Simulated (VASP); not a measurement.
# Er4Br (P6/mmm) in VASP: further runs

The runs below take Er4Br through single point, relaxation of cell and atoms, with PBE.

Everything below comes from runs of VASP 6.6.1. Logs are shortened: lines on timing, memory, paths and dates and some standing lists are left out, and cuts for length are marked.

## (1) The cell of the first run

The structure is hexagonal, space group P6/mmm (No. 191). The conventional cell has a = 5.199 Å, b = 5.199 Å, c = 8.930 Å, α = 90.00°, β = 90.00°, γ = 120.00°. Within 4.0 Å of Er (site symmetry -6m2) lie 9 Er at 3.00 to 3.97 Å and 3 Br at 3.00 Å. Er (site symmetry 6mm) has 1 Br at 2.60 Å within 3.4 Å. Br (site symmetry 6/mmm) has 8 Er at 2.60 to 3.00 Å within 3.4 Å.

The cell was generated, and may not be a known phase.

## (2) Single point, PBE

The input, INCAR:

```
  ALGO = Normal
  EDIFF = 1E-6
  ENCUT = 500
  GGA = PE
  GGA_COMPAT = F
  ISIF = 2
  ISMEAR = 0
  LASPH = T
  LCHARG = F
  LMAXMIX = 6
  LREAL = F
  LWAVE = F
  NBANDS = 30
  NELM = 200
  PREC = Accurate
  SIGMA = 0.2
```

The input, KPOINTS:

```
k-points
0
Gamma
  4 4 3
```

The input, POSCAR:

```
Er4Br
1.0
    5.1988037726     -0.0000000034      0.0000000000
   -2.5994018834      4.5022961380      0.0000000000
    0.0000000000      0.0000000000      8.9300568279
Er Br
4 1
Direct
    0.3333333333      0.6666666667      0.5000000000
    0.6666666667      0.3333333333      0.5000000000
    0.0000000000      0.0000000000      0.7908175437
    0.0000000000      0.0000000000      0.2091824563
    0.0000000000      0.0000000000      0.5000000000
```

Potentials or basis: VASP PAW PBE potentials, release 64 (Er_3, Br), 4f in core.

Started as:

```console
$ cat potpaw_PBE.64/Er_3/POTCAR potpaw_PBE.64/Br/POTCAR > POTCAR
$ mpirun -np 1 vasp_std > vasp.out
```

OUTCAR:

```text
EDIFF = 1E-6
   ENCUT = 500
   GGA = PE
   ISIF = 2
   ISMEAR = 0
   LASPH = T
   LREAL = F
   NELM = 200
   PREC = Accurate

 ion  position               nearest neighbor table
   1  0.333  0.667  0.500-   2 3.00   2 3.00   5 3.00   5 3.00   5 3.00   2 3.00
   2  0.667  0.333  0.500-   1 3.00   1 3.00   5 3.00   5 3.00   5 3.00   1 3.00
   3  0.000  0.000  0.791-   5 2.60   4 3.74
   4  0.000  0.000  0.209-   5 2.60   3 3.74
   5  0.000  0.000  0.500-   3 2.60   4 2.60   1 3.00   2 3.00   1 3.00   2 3.00   2 3.00   1 3.00

  LATTYP: Found a hexagonal cell.
 ALAT       =     5.1988037726
 C/A-ratio  =     1.7177137700

  Lattice vectors:

 A1 = (   5.1988037726,  -0.0000000034,   0.0000000000)
 A2 = (  -2.5994018834,   4.5022961380,   0.0000000000)
 A3 = (   0.0000000000,   0.0000000000,   8.9300568279)

Analysis of symmetry for initial positions (statically):
=====================================================================
 Subroutine PRICEL returns:
 Original cell was already a primitive cell.

 Routine SETGRP: Setting up the symmetry group for a
 hexagonal supercell.

 Subroutine GETGRP returns: Found 24 space group operations
 (whereof 24 operations were pure point group operations)
 out of a pool of 24 trial point group operations.

The static configuration has the point symmetry D_6h.

Analysis of symmetry for dynamics (positions and initial velocities):
=====================================================================
 Subroutine PRICEL returns:
 Original cell was already a primitive cell.

 Routine SETGRP: Setting up the symmetry group for a
 hexagonal supercell.

 Subroutine GETGRP returns: Found 24 space group operations
 (whereof 24 operations were pure point group operations)
 out of a pool of 24 trial point group operations.

The dynamic configuration has the point symmetry D_6h.

 Subroutine INISYM returns: Found 24 space group operations
 (whereof 24 operations are pure point group operations),
 and found     1 'primitive' translations

----------------------------------------------------------------------------------------

                                     Primitive cell

  volume of cell :     209.0219

[... 73 lines left out ...]
   LSORBIT =      F    spin-orbit coupling
   LASPH  =      T    aspherical Exc in radial PAW
   ENCUT  =  500.0 eV  36.75 Ry    6.06 a.u.   9.48  9.48 16.28*2*pi/ulx,y,z
   NELM   =    200;   NELMIN=  2; NELMDL= -5     # of ELM steps
   EDIFF  = 0.1E-05   stopping-criterion for ELM
   LREAL  =      F    real-space projection
   EDIFFG = 0.1E-04   stopping-criterion for IOM
   NSW    =      0    number of steps for IOM
   IBRION =     -1    ionic relax: 0-MD 1-quasi-New 2-CG
   NFREE  =      0    steps in history (QN), initial steepest desc. (CG)
   ISIF   =      2    stress and relaxation
   ISYM   =      2    0-nonsym 1-usesym 2-fastsym
   POTIM  = 0.5000    time-step for ionic-motion
   TEBEG  =    0.0;   TEEND  =   0.0 temperature during run
   PSTRESS=    0.0 pullay stress
   NELECT =      43.0000    total number of electrons
   NUPDOWN=      -1.0000    fix difference up-down
   EMIN   =  10.00;   EMAX   =-10.00  energy-range for DOS
   EFERMI =   0.00;   METHOD = LEGACY
   ISMEAR =     0;   SIGMA  =   0.20  broadening in eV -4-tet -1-fermi 0-gaus
   EFERMI_NEDOS =   21; number of points for ismear=-14 and -15
   IALGO  =     38    algorithm
   IMIX   =      4    mixing-type and parameters
     AMIX     =   0.40;   BMIX     =  1.00
     AMIX_MAG =   1.60;   BMIX_MAG =  1.00
  volume/ion in A,a.u.               =      41.80       282.11
  Fermi-wavevector in a.u.,A,eV,Ry     =   0.966423  1.826274 12.707469  0.933973
  Thomas-Fermi vector in A             =   2.096223
   LORBIT       =      0    0 simple, 1 ext, 2 COOP (PROOUT), +10 PAW based schemes
   GGA     = PE    functional components
   LHFCALC =     F    Hartree Fock is set to
   AEXX    =    0.0000 exact exchange contribution
   IVDW    =     0    specifies the selected vdW correction
   LEPSILON=     F    determine dielectric tensor
   LRPA    =     F    only Hartree local field effects (RPA)
 non-spin polarized calculation
 Gauss-broadening in eV      SIGMA  =   0.20
  energy-cutoff  :      500.00
  volume of cell :      209.02
 maximum number of plane-waves:      5342
 NGX is ok and might be reduce to    40
   NGX = 19   NGY = 19   NGZ = 33

 number of electron      43.0000002 magnetization

 Free energy of the ion-electron system (eV)
  ---------------------------------------------------
  ext. energy  EPLUGINS =         0.00000000
  ---------------------------------------------------
  free energy    TOTEN  =       -15.84605334 eV

  energy without entropy =      -15.71204998  energy(sigma->0) =      -15.77905166

 E-fermi :   1.5528     XC(G=0):  -8.0701

 val. band max:        1.4139665337   @ k =   0.2500   0.0000   0.3333
 cond. band min:       1.5888860417   @ k =   0.2500   0.0000   0.3333
 fundamental gap:      0.1749195079
 Fermi energy:         1.5528394669

 k-point     1 :       0.0000    0.0000    0.0000
  band No.  band energies     occupation
      1     -24.5152      2.00000
      2     -24.4003      2.00000
      3     -24.3987      2.00000
      4     -24.3987      2.00000
      5     -24.3901      2.00000
      6     -24.3901      2.00000
[... 253 lines left out ...]
     29       3.5591      0.00000
     30       3.6443      0.00000

------------------------ aborting loop because EDIFF is reached ----------------------------------------

  FORCE on cell =-STRESS in cart. coord.  units (eV):
  Direction    XX          YY          ZZ          XY          YZ          ZX
  --------------------------------------------------------------------------------------
  -------------------------------------------------------------------------------------
  Total        0.5314217      0.5314217      0.9904990     -0.0000000     -0.0000000      0.0000000
  in kB        4.0734100      4.0734100      7.5922925     -0.0000000     -0.0000000      0.0000000
  external PRESSURE =       5.2463708 kB  Pullay stress =       0.0000000 kB

 VOLUME and BASIS-vectors are now :
 -----------------------------------------------------------------------------
  energy-cutoff  :      500.00
  volume of cell :      209.02
      direct lattice vectors                 reciprocal lattice vectors
     5.198803773 -0.000000003  0.000000000     0.192351942  0.111054445  0.000000000
    -2.599401883  4.502296138  0.000000000     0.000000000  0.222108891  0.000000000
     0.000000000  0.000000000  8.930056828     0.000000000  0.000000000  0.111981370

 POSITION                                       TOTAL-FORCE (eV/Angst)
 -----------------------------------------------------------------------------------
      0.00000      3.00153      4.46503        -0.000000      0.000000      0.000000
      2.59940      1.50077      4.46503         0.000000     -0.000000      0.000000
      0.00000      0.00000      7.06205        -0.000000      0.000000      0.063761
      0.00000      0.00000      1.86801        -0.000000      0.000000     -0.063761
      0.00000      0.00000      4.46503        -0.000000      0.000000      0.000000
 -----------------------------------------------------------------------------------
    total drift:                                0.000000     -0.000000      0.000000

  FREE ENERGIE OF THE ION-ELECTRON SYSTEM (eV)
  ---------------------------------------------------
  free  energy   TOTEN  =       -15.8460533387 eV

  energy  without entropy=      -15.7120499768  energy(sigma->0) =      -15.77905166
```

OSZICAR:

```text
N       E                     dE             d eps       ncg     rms          rms(c)
DAV:   1     0.309204453073E+03    0.30920E+03   -0.17927E+04   772   0.126E+03
DAV:   2     0.301403803226E+02   -0.27906E+03   -0.27014E+03   804   0.806E+02
DAV:   3    -0.128873291447E+02   -0.43028E+02   -0.40520E+02   870   0.223E+02
DAV:   4    -0.172404582184E+02   -0.43531E+01   -0.40493E+01   856   0.569E+01
DAV:   5    -0.177273987183E+02   -0.48694E+00   -0.47028E+00   848   0.154E+01    0.352E+01
DAV:   6    -0.163065370210E+02    0.14209E+01   -0.23223E+01   896   0.210E+01    0.190E+01
DAV:   7    -0.160740379907E+02    0.23250E+00   -0.67403E+00   872   0.139E+01    0.119E+01
DAV:   8    -0.158418145003E+02    0.23222E+00   -0.18271E+00   840   0.613E+00    0.178E+00
DAV:   9    -0.158460593600E+02   -0.42449E-02   -0.91921E-02   840   0.201E+00    0.676E-01
DAV:  10    -0.158460094865E+02    0.49873E-04   -0.89341E-03   848   0.887E-01    0.252E-01
DAV:  11    -0.158460178702E+02   -0.83837E-05   -0.11295E-03   872   0.333E-01    0.727E-02
DAV:  12    -0.158460528323E+02   -0.34962E-04   -0.14380E-04   832   0.109E-01    0.565E-02
DAV:  13    -0.158460510556E+02    0.17767E-05   -0.56924E-05   816   0.586E-02    0.145E-02
DAV:  14    -0.158460524471E+02   -0.13915E-05   -0.76751E-06   576   0.269E-02    0.606E-03
DAV:  15    -0.158460533387E+02   -0.89160E-06   -0.38216E-06   568   0.160E-02
   1 F= -.15846053E+02 E0= -.15779052E+02  d E =-.134003E+00
```

Wall time 51 s (1 thread of Intel Xeon 6975P-C (Granite Rapids), shared host); peak memory 0.33 GiB.

What came out:

```yaml
Free_energy: -15.8461 eV
Pressure: 0.5 GPa
Largest_force: 0.064 eV/Å
Band_gap_on_the_k_mesh: zero (an odd number of electrons rules out a gap without spin polarisation)
```

Forces in eV/Å, atoms in the order of the input:
```
Er   0.000  0.000  0.000
Er   0.000  0.000  0.000
Er   0.000  0.000  0.064
Er   0.000  0.000 -0.064
Br   0.000  0.000  0.000
```

Stress tensor (GPa, compression positive):
```
0.41 0.00 0.00
0.00 0.41 0.00
0.00 0.00 0.76
```

Levels at points of the mesh, in eV from the Fermi level:
```csv
k point,band 17,band 18,band 19,band 20,band 21,band 22,band 23,band 24,band 25,band 26
"(0.00, 0.00, 0.00)",-3.17,-1.44,-1.18,0.16,0.16,0.66,0.77,0.77,0.91,0.91
"(0.50, 0.00, 0.00)",-1.64,-0.88,-0.67,-0.41,-0.36,-0.34,0.28,0.63,0.83,1.60
```

Caveat: spin-orbit coupling is left out, which moves the levels of the heavy elements; the 4f electrons are frozen in the core, so they carry no moment and show no levels; an odd number of electrons without spin polarisation forces a metal; a magnetic or distorted state may lie lower; the run has no spin polarisation. Spin polarisation is off, so any magnetic state and its effect on volume and gap are missing.

## (3) Single point, PBE

This run uses another cell than the first one, of 45.26 Å³/atom.

The input, INCAR:

```
SYSTEM = Er4Br
ALGO = Normal ; EDIFF = 1E-6
ENCUT = 500 ; GGA = PE
GGA_COMPAT = .False. ; ISIF = 2
ISMEAR = 0 ; LASPH = .True.
LCHARG = .True. ; LELF = .True.
LMAXMIX = 6 ; LREAL = .False.
LVHAR = .True. ; LWAVE = .False.
NBANDS = 30 ; NELM = 200
PREC = Accurate ; SIGMA = 0.2
```

The input, KPOINTS:

```
k-points
0
Gamma
  4 4 3
  0 0 0
```

The input, POSCAR:

```
Er4Br
1.0
    5.4375962537      0.0000000030      0.0000000000
   -2.7187981295      4.7090964897      0.0000000000
    0.0000000000      0.0000000000      8.8376184101
Er Br
4 1
Direct
    0.0000000000      0.0000000000      0.3134154115
    0.0000000000      0.0000000000      0.6865845885
    0.3333333333      0.6666666667      0.5000000000
    0.6666666667      0.3333333333      0.5000000000
    0.0000000000      0.0000000000      0.0000000000
```

Potentials or basis: VASP PAW PBE potentials, release 64 (Er_3, Br), 4f in core.

Started as:

```console
$ cat potpaw_PBE.64/Er_3/POTCAR potpaw_PBE.64/Br/POTCAR > POTCAR
$ mpirun -np 1 vasp_std > vasp.out
```

OUTCAR:

```text
SYSTEM = Er4Br
   EDIFF = 1E-6
   ENCUT = 500
   GGA = PE
   ISIF = 2
   ISMEAR = 0
   LASPH = .True.
   LREAL = .False.
   NELM = 200
   PREC = Accurate

 ion  position               nearest neighbor table
   1  0.000  0.000  0.313-   5 2.77   2 3.30   4 3.55   3 3.55   4 3.55   3 3.55   4 3.55   3 3.55

   2  0.000  0.000  0.687-   5 2.77   1 3.30   4 3.55   3 3.55   4 3.55   3 3.55   4 3.55   3 3.55

   3  0.333  0.667  0.500-   4 3.14   4 3.14   4 3.14   1 3.55   2 3.55   2 3.55   1 3.55   2 3.55
                             1 3.55
   4  0.667  0.333  0.500-   3 3.14   3 3.14   3 3.14   1 3.55   2 3.55   1 3.55   2 3.55   1 3.55
                             2 3.55
   5  0.000  0.000  0.000-   1 2.77   2 2.77

  LATTYP: Found a hexagonal cell.
 ALAT       =     5.4375962537
 C/A-ratio  =     1.6252803625

  Lattice vectors:

 A1 = (   5.4375962537,   0.0000000030,   0.0000000000)
 A2 = (  -2.7187981295,   4.7090964897,   0.0000000000)
 A3 = (   0.0000000000,   0.0000000000,   8.8376184101)

Analysis of symmetry for initial positions (statically):
=====================================================================
 Subroutine PRICEL returns:
 Original cell was already a primitive cell.

 Routine SETGRP: Setting up the symmetry group for a
 hexagonal supercell.

 Subroutine GETGRP returns: Found 24 space group operations
 (whereof 24 operations were pure point group operations)
 out of a pool of 24 trial point group operations.

The static configuration has the point symmetry D_6h.

Analysis of symmetry for dynamics (positions and initial velocities):
=====================================================================
 Subroutine PRICEL returns:
 Original cell was already a primitive cell.

 Routine SETGRP: Setting up the symmetry group for a
 hexagonal supercell.

 Subroutine GETGRP returns: Found 24 space group operations
 (whereof 24 operations were pure point group operations)
[... 110 lines left out ...]
     AMIX     =   0.40;   BMIX     =  1.00
     AMIX_MAG =   1.60;   BMIX_MAG =  1.00
  volume/ion in A,a.u.               =      45.26       305.43
  Fermi-wavevector in a.u.,A,eV,Ry     =   0.941176  1.778566 12.052219  0.885813
  Thomas-Fermi vector in A             =   2.068661
   LORBIT       =      0    0 simple, 1 ext, 2 COOP (PROOUT), +10 PAW based schemes
   GGA     = PE    functional components
   LHFCALC =     F    Hartree Fock is set to
   AEXX    =    0.0000 exact exchange contribution
   IVDW    =     0    specifies the selected vdW correction
   LEPSILON=     F    determine dielectric tensor
   LRPA    =     F    only Hartree local field effects (RPA)
 non-spin polarized calculation
 Gauss-broadening in eV      SIGMA  =   0.20
  energy-cutoff  :      500.00
  volume of cell :      226.30
 maximum number of plane-waves:      5756
 NGX is ok and might be reduce to    40
   NGX = 19   NGY = 19   NGZ = 33

 number of electron      42.9999999 magnetization

 Free energy of the ion-electron system (eV)
  ---------------------------------------------------
  ext. energy  EPLUGINS =         0.00000000
  ---------------------------------------------------
  free energy    TOTEN  =       -19.46922650 eV

  energy without entropy =      -19.27054792  energy(sigma->0) =      -19.36988721

 E-fermi :   0.9280     XC(G=0):  -7.5014

 val. band max:        0.8941315451   @ k =   0.5000   0.0000   0.0000
 cond. band min:       0.9385109282   @ k =   0.2500   0.0000   0.3333
 fundamental gap:      0.0443793831
 Fermi energy:         0.9279968794

 k-point     1 :       0.0000    0.0000    0.0000
  band No.  band energies     occupation
      1     -24.3925      2.00000
      2     -24.3054      2.00000
      3     -24.3054      2.00000
      4     -24.2561      2.00000
      5     -24.2561      2.00000
      6     -24.1342      2.00000
[... 253 lines left out ...]
     29       2.8307      0.00000
     30       2.9575      0.00000

------------------------ aborting loop because EDIFF is reached ----------------------------------------

  FORCE on cell =-STRESS in cart. coord.  units (eV):
  Direction    XX          YY          ZZ          XY          YZ          ZX
  --------------------------------------------------------------------------------------
  -------------------------------------------------------------------------------------
  Total        0.3349420      0.3349420      0.8804894     -0.0000000      0.0000000      0.0000000
  in kB        2.3713760      2.3713760      6.2338294     -0.0000000      0.0000000      0.0000000
  external PRESSURE =       3.6588605 kB  Pullay stress =       0.0000000 kB

 VOLUME and BASIS-vectors are now :
 -----------------------------------------------------------------------------
  energy-cutoff  :      500.00
  volume of cell :      226.30
      direct lattice vectors                 reciprocal lattice vectors
     5.437596254  0.000000003  0.000000000     0.183904790  0.106177480  0.000000000
    -2.718798130  4.709096490  0.000000000    -0.000000000  0.212354961  0.000000000
     0.000000000  0.000000000  8.837618410     0.000000000  0.000000000  0.113152656

 POSITION                                       TOTAL-FORCE (eV/Angst)
 -----------------------------------------------------------------------------------
      0.00000      0.00000      2.76985        -0.000000     -0.000000     -0.075286
      0.00000      0.00000      6.06777        -0.000000      0.000000      0.075286
     -0.00000      3.13940      4.41881         0.000000      0.000000      0.000000
      2.71880      1.56970      4.41881        -0.000000     -0.000000     -0.000000
      0.00000      0.00000      0.00000        -0.000000      0.000000     -0.000000
 -----------------------------------------------------------------------------------
    total drift:                                0.000000      0.000000      0.000000

  FREE ENERGIE OF THE ION-ELECTRON SYSTEM (eV)
  ---------------------------------------------------
  free  energy   TOTEN  =       -19.4692265018 eV

  energy  without entropy=      -19.2705479161  energy(sigma->0) =      -19.36988721
```

stdout:

```text
POSCAR found type information on POSCAR ErBr
 POSCAR found :  2 types and       5 ions
 scaLAPACK will be used
 LDA part: xc-table for (Slater+PW92), standard interpolation
 POSCAR, INCAR and KPOINTS ok, starting setup
 FFT: planning ... GRIDC
 FFT: planning ... GRID_SOFT
 FFT: planning ... GRID
 WAVECAR not read
 entering main loop
```

Run time: 57 s. Hardware: 1 thread of Intel Xeon 6975P-C (Granite Rapids), shared host; peak memory 0.32 GiB.

Results:

| Property | Result |
| --- | --- |
| Free energy | -19.4692 eV |
| Pressure | 0.4 GPa |
| Largest force | 0.075 eV/Å |
| Band gap on the k mesh | zero (an odd number of electrons rules out a gap without spin polarisation) |

Forces on the atoms (eV/Å):
```
Er   0.000  0.000 -0.075
Er   0.000  0.000  0.075
Er   0.000  0.000  0.000
Er   0.000  0.000  0.000
Br   0.000  0.000  0.000
```

Levels at points of the mesh, in eV from the Fermi level:
```csv
k point,band 19,band 20,band 21,band 22,band 23,band 24,band 25,band 26
"(0.00, 0.00, 0.00)",-0.51,-0.49,-0.49,-0.27,-0.27,0.68,0.68,1.92
"(0.50, 0.00, 0.00)",-1.31,-1.02,-0.03,0.27,0.50,0.71,1.15,1.39
```

Caveat: spin-orbit coupling is left out, which moves the levels of the heavy elements; the 4f electrons are frozen in the core, so they carry no moment and show no levels; an odd number of electrons without spin polarisation forces a metal; a magnetic or distorted state may lie lower; the run has no spin polarisation. Spin polarisation is off, so any magnetic state and its effect on volume and gap are missing.

(Part 1 of 2 ends here.)

The gap in the log of VASP goes by the Fermi energy; the results here count the filled bands.